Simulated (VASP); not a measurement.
Data:

```
AuCu3
1.0
    3.73539     0.00000     0.00000
    0.00000     3.73539     0.00000
    0.00000     0.00000     3.73539
Cu Au
3 1
Cartesian
  0.00798   1.78545   1.77227
  1.91317  -0.03585   1.92267
  1.87952   1.89639   0.03280
 -0.06529   0.08940   0.00765
```

The numbers are results of PBE GGA, VASP's PBE PAW potentials (set 64) (plane waves; VASP), not measurements. Run with 300 eV cut-off, 6×6×6 Γ-centred mesh, Fermi-Dirac smearing of 0.10 eV, potentials Cu Au.

At this cut-off the stress carries a Pulay error, which pulls relaxed volumes low.

Problem. Predict the energy per atom (σ→0), pressure.

Solution. 
```json
{
 "energy per atom (σ→0)": "-3.588 eV/atom",
 "pressure": "6.14 GPa"
}
```

The structure comes from a computed database's Cu3Au entry; how it stands against other phases isn't given here. The cell was not relaxed at this level, atoms are displaced from their ideal sites.
